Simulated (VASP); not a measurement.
# SrTiP2 (I-42d) in VASP: single point with r2SCAN

Aim: the single point of SrTiP2 with r2SCAN.

Everything below comes from runs of VASP 6.6.1. Logs are shortened: lines on timing, memory, paths and dates and some standing lists are left out, and cuts for length are marked.

### Step 1. The cell of the first run

The structure is tetragonal, space group I-42d (No. 122). Conventional cell: a = 6.974 Å, b = 6.974 Å, c = 8.448 Å, α = 90.00°, β = 90.00°, γ = 90.00°. Sr (site symmetry -4) has 8 P at 3.05 to 3.82 Å and 4 Sr at 4.08 Å and 6 Ti at 4.08 to 4.22 Å within 4.3 Å. Within 3.1 Å of Ti (site symmetry -4) lie 4 P at 2.38 Å. P (site symmetry 2) has 2 Ti at 2.38 Å and 2 Sr at 3.05 Å within 3.1 Å.

### Step 2. Single point, r2SCAN

POSCAR reads:

```
SrTiP2
1.0
   -3.4871802715      3.4871802715      4.2238925234
    3.4871802715     -3.4871802715      4.2238925234
    3.4871802715      3.4871802715     -4.2238925234
Sr Ti P
2 2 4
Direct
    0.7500000000      0.2500000000      0.5000000000
    0.0000000000      0.0000000000      0.0000000000
    0.2500000000      0.7500000000      0.5000000000
    0.5000000000      0.5000000000      0.0000000000
    0.2001968396      0.6250000000      0.0751968396
    0.5498031604      0.1250000000      0.9248031604
    0.8750000000      0.7998031604      0.4248031604
    0.3750000000      0.4501968396      0.5751968396
```

INCAR.step1 reads:

```
PREC     = Accurate       # precision mode
ENCUT    = 520            # plane-wave cutoff, eV
ISMEAR   = -1             # smearing method
SIGMA    = 0.05           # smearing width, eV
LREAL    = False          # projectors in reciprocal space
LASPH    = True           # aspherical terms in the spheres
NELM     = 100            # most SCF steps
NBANDS   = 42             # bands
GGA      = PE             # functional
ALGO     = Normal         # electronic algorithm
EDIFF    = 1E-4           # SCF threshold, eV
LWAVE    = True           # write WAVECAR
LCHARG   = False          # write CHGCAR
```

INCAR.step2 reads:

```
PREC     = Accurate       # precision mode
ENCUT    = 520            # plane-wave cutoff, eV
EDIFF    = 1E-6           # SCF threshold, eV
ISMEAR   = -1             # smearing method
SIGMA    = 0.05           # smearing width, eV
LREAL    = False          # projectors in reciprocal space
LASPH    = True           # aspherical terms in the spheres
NELM     = 100            # most SCF steps
ALGO     = Normal         # electronic algorithm
ISIF     = 2              # what is computed and relaxed
LWAVE    = False          # write WAVECAR
LCHARG   = False          # write CHGCAR
METAGGA  = R2SCAN         # meta-GGA
LMIXTAU  = True         
NBANDS   = 42             # bands
ISTART   = 1
```

KPOINTS reads:

```
regular mesh
0
Gamma
  6 6 6
```

Potentials or basis: VASP PAW PBE potentials, release 64 (Sr_sv, Ti_sv, P).

Started as:

```
$ cat potpaw_PBE.64/Sr_sv/POTCAR potpaw_PBE.64/Ti_sv/POTCAR potpaw_PBE.64/P/POTCAR > POTCAR
$ cp INCAR.step1 INCAR
$ mpirun -np 1 vasp_std > vasp.out
$ cp INCAR.step2 INCAR
$ mpirun -np 1 vasp_std > vasp.out
```

OUTCAR:

```text
PREC = Accurate
   ENCUT = 520
   EDIFF = 1E-6
   ISMEAR = -1
   LREAL = False
   LASPH = True
   NELM = 100
   ISIF = 2
   METAGGA = R2SCAN
   ISTART = 1

 ion  position               nearest neighbor table
   1  0.750  0.250  0.500-   5 3.05   7 3.05   8 3.05   6 3.05   7 3.82   8 3.82   6 3.82   5 3.82
                             2 4.08   2 4.08   2 4.08   2 4.08
   2  0.000  0.000  0.000-   8 3.05   5 3.05   6 3.05   7 3.05   6 3.82   7 3.82   5 3.82   8 3.82
                             1 4.08   1 4.08   1 4.08   1 4.08
   3  0.250  0.750  0.500-   5 2.38   6 2.38   7 2.38   8 2.38
   4  0.500  0.500  0.000-   5 2.38   6 2.38   7 2.38   8 2.38
   5  0.200  0.625  0.075-   3 2.38   4 2.38   2 3.05   1 3.05   1 3.82   2 3.82
   6  0.550  0.125  0.925-   3 2.38   4 2.38   1 3.05   2 3.05   1 3.82   2 3.82
   7  0.875  0.800  0.425-   3 2.38   4 2.38   2 3.05   1 3.05   2 3.82   1 3.82
   8  0.375  0.450  0.575-   3 2.38   4 2.38   1 3.05   2 3.05   2 3.82   1 3.82

  LATTYP: Found a body centered tetragonal cell.
 ALAT       =     6.9743605430
 C/A-ratio  =     1.2112630247

  Lattice vectors:

 A1 = (  -3.4871802715,   3.4871802715,   4.2238925234)
 A2 = (   3.4871802715,  -3.4871802715,   4.2238925234)
 A3 = (   3.4871802715,   3.4871802715,  -4.2238925234)

Analysis of symmetry for initial positions (statically):
=====================================================================
 Subroutine PRICEL returns:
 Original cell was already a primitive cell.

 Routine SETGRP: Setting up the symmetry group for a
 body centered tetragonal supercell.

 Subroutine GETGRP returns: Found  8 space group operations
 (whereof  4 operations were pure point group operations)
 out of a pool of 16 trial point group operations.

The static configuration has the point symmetry S_4 .
 The point group associated with its full space group is D_2d.

Analysis of symmetry for dynamics (positions and initial velocities):
=====================================================================
 Subroutine PRICEL returns:
 Original cell was already a primitive cell.

 Routine SETGRP: Setting up the symmetry group for a
 body centered tetragonal supercell.

 Subroutine GETGRP returns: Found  8 space group operations
 (whereof  4 operations were pure point group operations)
 out of a pool of 16 trial point group operations.

The dynamic configuration has the point symmetry S_4 .
 The point group associated with its full space group is D_2d.

 Subroutine INISYM returns: Found  8 space group operations
 (whereof  4 operations are pure point group operations),
 and found     1 'primitive' translations

----------------------------------------------------------------------------------------

                                     Primitive cell

  volume of cell :     205.4573

  direct lattice vectors                    reciprocal lattice vectors
    -3.487180272  3.487180272  4.223892523     0.000000000  0.143382321  0.118374224
     3.487180272 -3.487180272  4.223892523     0.143382321  0.000000000  0.118374224
     3.487180272  3.487180272 -4.223892523     0.143382321  0.143382321  0.000000000

  length of vectors
     6.493236523  6.493236523  6.493236523     0.185932641  0.185932641  0.202773223

  position of ions in fractional coordinates (direct lattice)
     0.750000000  0.250000000  0.500000000
     0.000000000  0.000000000  0.000000000
     0.250000000  0.750000000  0.500000000
     0.500000000  0.500000000  0.000000000
     0.200196840  0.625000000  0.075196840
     0.549803160  0.125000000  0.924803160
     0.875000000  0.799803160  0.424803160
     0.375000000  0.450196840  0.575196840

  ion indices of the primitive-cell ions
   primitive index   ion index
                 1           1
                 2           2
                 3           3
                 4           4
                 5           5
                 6           6
                 7           7
                 8           8

----------------------------------------------------------------------------------------

 KPOINTS: regular mesh

Automatic generation of k-mesh.
 Grid dimensions read from file:
 generate k-points for:    6    6    6

 Generating k-lattice:

  Cartesian coordinates                     Fractional coordinates (reciprocal lattice)
     0.000000000  0.023897053  0.019729037     0.166666667 -0.000000000  0.000000000
     0.023897053  0.000000000  0.019729037    -0.000000000  0.166666667  0.000000000
     0.023897053  0.023897053  0.000000000     0.000000000  0.000000000  0.166666667

  Length of vectors
     0.030988773  0.030988773  0.033795537

  Shift w.r.t. Gamma in fractional coordinates (k-lattice)
     0.000000000  0.000000000  0.000000000

 Subroutine IBZKPT returns following result:
 ===========================================

 Found     30 irreducible k-points:

 Following reciprocal coordinates:
            Coordinates               Weight
  0.000000  0.000000  0.000000      1.000000
  0.166667  0.000000  0.000000      8.000000
  0.333333 -0.000000  0.000000      8.000000
  0.500000  0.000000 -0.000000      4.000000
  0.166667  0.166667  0.000000      8.000000
  0.333333  0.166667  0.000000     16.000000
[... 16 lines left out ...]
 -0.333333 -0.333333  0.166667      8.000000
 -0.166667 -0.333333  0.166667      8.000000
 [... further k-points ...]
   k-points           NKPTS =     30   k-points in BZ     NKDIM =     30   number of bands    NBANDS=     42
   number of dos      NEDOS =    301   number of ions     NIONS =      8
   total plane-waves  NPLWV = 110592
   dimension x,y,z NGX =    48 NGY =   48 NGZ =   48
   dimension x,y,z NGXF=    96 NGYF=   96 NGZF=   96
   ions per type =               2   2   4
   NGX,Y,Z   is equivalent  to a cutoff of  12.29, 12.29, 12.29 a.u.
   NGXF,Y,Z  is equivalent  to a cutoff of  24.58, 24.58, 24.58 a.u.
 SYSTEM =  unknown system
   PREC   = accura    normal or accurate (medium, high low for compatibility)
   ISTART =      1    job   : 0-new  1-cont  2-samecut
   ICHARG =      0    charge: 1-file 2-atom 10-const
   ISPIN  =      1    spin polarized calculation?
   LNONCOLLINEAR =      F non collinear calculations
   LSORBIT =      F    spin-orbit coupling
   LASPH  =      T    aspherical Exc in radial PAW
   ENCUT  =  520.0 eV  38.22 Ry    6.18 a.u.  12.07 12.07 12.07*2*pi/ulx,y,z
   NELM   =    100;   NELMIN=  2; NELMDL=  0     # of ELM steps
   EDIFF  = 0.1E-05   stopping-criterion for ELM
   LREAL  =      F    real-space projection
   EDIFFG = 0.1E-04   stopping-criterion for IOM
   NSW    =      0    number of steps for IOM
   IBRION =     -1    ionic relax: 0-MD 1-quasi-New 2-CG
   NFREE  =      0    steps in history (QN), initial steepest desc. (CG)
   ISIF   =      2    stress and relaxation
   ISYM   =      2    0-nonsym 1-usesym 2-fastsym
   POTIM  = 0.5000    time-step for ionic-motion
   TEBEG  =    0.0;   TEEND  =   0.0 temperature during run
   PSTRESS=    0.0 pullay stress
   NELECT =      64.0000    total number of electrons
   NUPDOWN=      -1.0000    fix difference up-down
   EMIN   =  10.00;   EMAX   =-10.00  energy-range for DOS
   EFERMI =   0.00;   METHOD = LEGACY
   ISMEAR =    -1;   SIGMA  =   0.05  broadening in eV -4-tet -1-fermi 0-gaus
   EFERMI_NEDOS =   21; number of points for ismear=-14 and -15
   IALGO  =     38    algorithm
   IMIX   =      4    mixing-type and parameters
     AMIX     =   0.40;   BMIX     =  1.00
     AMIX_MAG =   1.60;   BMIX_MAG =  1.00
  volume/ion in A,a.u.               =      25.68       173.31
  Fermi-wavevector in a.u.,A,eV,Ry     =   1.109756  2.097135 16.756377  1.231559
  Thomas-Fermi vector in A             =   2.246300
   LORBIT       =      0    0 simple, 1 ext, 2 COOP (PROOUT), +10 PAW based schemes
   METAGGA = R2SCAN    functional components
   LHFCALC =     F    Hartree Fock is set to
   AEXX    =    0.0000 exact exchange contribution
   IVDW    =     0    specifies the selected vdW correction
   LEPSILON=     F    determine dielectric tensor
   LRPA    =     F    only Hartree local field effects (RPA)
 non-spin polarized calculation
  energy-cutoff  :      520.00
  volume of cell :      205.46
 maximum number of plane-waves:      5556
   NGX = 25   NGY = 25   NGZ = 25

 number of electron      64.0000001 magnetization

 Free energy of the ion-electron system (eV)
  ---------------------------------------------------
  ext. energy  EPLUGINS =         0.00000000
  ---------------------------------------------------
  free energy    TOTEN  =       -99.94490222 eV

  energy without entropy =      -99.94489179  energy(sigma->0) =      -99.94489701

 E-fermi :   3.9712     XC(G=0):  -9.5503

 val. band max:        3.5502819586   @ k =   0.5000   0.5000   0.5000
 cond. band min:       4.4883124593   @ k =  -0.1667   0.1667   0.1667
 fundamental gap:      0.9380305007
 Fermi energy:         3.9712378787

 k-point     1 :       0.0000    0.0000    0.0000
  band No.  band energies     occupation
      1     -55.7858      2.00000
      2     -55.7846      2.00000
      3     -32.7878      2.00000
      4     -32.7693      2.00000
      5     -31.0791      2.00000
      6     -31.0719      2.00000
[... 34 lines left out ...]
     41       6.8780      0.00000
     42       7.3756      0.00000

 k-point     2 :       0.1667    0.0000    0.0000
  band No.  band energies     occupation
      1     -55.7857      2.00000
      2     -55.7847      2.00000
      3     -32.7869      2.00000
      4     -32.7702      2.00000
      5     -31.0788      2.00000
      6     -31.0722      2.00000
[... 34 lines left out ...]
     41       6.7599      0.00000
     42       7.3090      0.00000

 k-point     3 :       0.3333   -0.0000    0.0000
  band No.  band energies     occupation
      1     -55.7856      2.00000
      2     -55.7848      2.00000
      3     -32.7847      2.00000
      4     -32.7724      2.00000
      5     -31.0780      2.00000
      6     -31.0732      2.00000
[... 34 lines left out ...]
     41       6.6187      0.00000
     42       7.0842      0.00000

 k-point     4 :       0.5000    0.0000   -0.0000
  band No.  band energies     occupation
      1     -55.7855      2.00000
      2     -55.7849      2.00000
      3     -32.7832      2.00000
      4     -32.7739      2.00000
      5     -31.0775      2.00000
      6     -31.0738      2.00000
[... 844 lines left out ...]
     41       6.6697      0.00000
     42       6.9724      0.00000

 k-point    23 :      -0.3333   -0.3333    0.1667
  band No.  band energies     occupation
      1     -55.7855      2.00000
      2     -55.7850      2.00000
      3     -32.7826      2.00000
      4     -32.7745      2.00000
      5     -31.0772      2.00000
      6     -31.0740      2.00000
[... 34 lines left out ...]
     41       6.7107      0.00000
     42       6.9508      0.00000

 k-point    24 :      -0.1667   -0.3333    0.1667
  band No.  band energies     occupation
      1     -55.7856      2.00000
      2     -55.7848      2.00000
      3     -32.7847      2.00000
      4     -32.7724      2.00000
      5     -31.0780      2.00000
      6     -31.0731      2.00000
[... 34 lines left out ...]
     41       6.6657      0.00000
     42       7.0110      0.00000

 [... further k-points ...]

------------------------ aborting loop because EDIFF is reached ----------------------------------------

  FORCE on cell =-STRESS in cart. coord.  units (eV):
  Direction    XX          YY          ZZ          XY          YZ          ZX
  --------------------------------------------------------------------------------------
  -------------------------------------------------------------------------------------
  Total        0.1403787      0.1403787      0.0328642      0.0000000     -0.0000000      0.0000000
  in kB        1.0946872      1.0946872      0.2562787      0.0000000     -0.0000000      0.0000000
  external PRESSURE =       0.8152177 kB  Pullay stress =       0.0000000 kB

 VOLUME and BASIS-vectors are now :
 -----------------------------------------------------------------------------
  energy-cutoff  :      520.00
  volume of cell :      205.46
      direct lattice vectors                 reciprocal lattice vectors
    -3.487180272  3.487180272  4.223892523     0.000000000  0.143382321  0.118374224
     3.487180272 -3.487180272  4.223892523     0.143382321  0.000000000  0.118374224
     3.487180272  3.487180272 -4.223892523     0.143382321  0.143382321  0.000000000

 POSITION                                       TOTAL-FORCE (eV/Angst)
 -----------------------------------------------------------------------------------
     -0.00000      3.48718      2.11195        -0.000000      0.000000     -0.000000
      0.00000      0.00000      0.00000         0.000000      0.000000     -0.000000
      3.48718     -0.00000      2.11195         0.000000      0.000000      0.000000
      0.00000      0.00000      4.22389         0.000000      0.000000     -0.000000
      1.74359     -1.21914      3.16792         0.000000      0.002711      0.000000
      1.74359      4.70632     -1.05597         0.000000     -0.002711     -0.000000
      1.21914      1.74359      5.27987        -0.002711      0.000000     -0.000000
      2.26804      1.74359      1.05597         0.002711      0.000000      0.000000
 -----------------------------------------------------------------------------------
    total drift:                               -0.000003     -0.000003     -0.000004

  FREE ENERGIE OF THE ION-ELECTRON SYSTEM (eV)
  ---------------------------------------------------
  free  energy   TOTEN  =       -99.9449022247 eV

  energy  without entropy=      -99.9448917913  energy(sigma->0) =      -99.94489701
```

Run time: 21 min. Hardware: 1 thread of Intel Xeon Platinum 8259CL at 2.50GHz (Skylake/Cascade Lake), shared host; peak memory 0.52 GiB.

Results:

| Property | Result |
| --- | --- |
| Free energy | -99.9449 eV |
| Pressure | 0.1 GPa |
| Band gap on the k mesh | 0.94 eV (least direct gap 1.09 eV) |

Forces on the atoms (eV/Å):
```
Sr   0.000  0.000  0.000
Sr   0.000  0.000  0.000
Ti   0.000  0.000  0.000
Ti   0.000  0.000  0.000
P    0.000  0.003  0.000
P    0.000 -0.003  0.000
P   -0.003  0.000  0.000
P    0.003  0.000  0.000
```

Caveat: the PAW data sets were made with another functional, which shifts forces and pressure a little. A k mesh can miss the band edges.
